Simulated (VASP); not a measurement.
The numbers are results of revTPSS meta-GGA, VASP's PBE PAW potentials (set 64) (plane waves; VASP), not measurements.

Input for VASP

**KPOINTS**
```
Automatic
0
Gamma
11 11 6
0 0 0
```

### INCAR
```
SYSTEM=Tm
PREC=Accurate; ENCUT=520; LREAL=.False.
LASPH=.True.
EDIFF=1E-6; NELM=100; ALGO=Normal
LMAXMIX=6; LMIXTAU=.True.
ISMEAR=1; SIGMA=0.1
METAGGA=RTPSS
IBRION=2; NSW=60; ISIF=3
EDIFFG=-0.01
LWAVE=.False.; LCHARG=.False.
```

**POSCAR**
```
Tm
1
    1.7561107032    -3.0416730306    -0.0000000000
    1.7561107032     3.0416730306     0.0000000000
    0.0000000000     0.0000000000     5.4370428815
Tm
2
Direct
  0.3333330000   0.6666670000   0.2500000000
  0.6666670000   0.3333330000   0.7500000000
```

POTCAR, in this order: Tm_3 (PBE.64 set). Program: vasp_std.

The 4f electrons are frozen in the core of the lanthanide potential, so 4f levels and their magnetism are missing. The zero of the total energy is set by the potential, so its sign says nothing about whether the metal is bound.

**Question.** Predict the energy per atom (σ→0), band gap (on the k-mesh).

**Answer.** 
| Quantity | Value |
|---|---|
| energy per atom (σ→0) | 30.128 eV/atom |
| band gap (on the k-mesh) | none (metal, semimetal or under 0.01 eV) |

### OSZICAR
```
...
DAV:  14     0.602560812953E+02    0.22561E-04   -0.13632E-05  2313   0.408E-02    0.134E-01
DAV:  15     0.602560400527E+02   -0.41243E-04   -0.27806E-04  1779   0.122E-01    0.998E-02
DAV:  16     0.602558859854E+02   -0.15407E-03   -0.28337E-05  1769   0.621E-02    0.878E-02
DAV:  17     0.602558893093E+02    0.33239E-05   -0.67445E-07  1642   0.828E-03    0.846E-02
DAV:  18     0.602559050994E+02    0.15790E-04   -0.20155E-05  1814   0.354E-02    0.305E-02
DAV:  19     0.602558994161E+02   -0.56833E-05   -0.68009E-06  2577   0.278E-02    0.136E-02
DAV:  20     0.602558994114E+02   -0.47605E-08   -0.29023E-07   952   0.589E-03
   1 F= 0.60255899E+02 E0= 0.60255210E+02  d E =0.602559E+02
```

The crystal is elemental Tm in the hcp structure, run without spin polarization. It was relaxed first. The start is the result of an earlier pass.
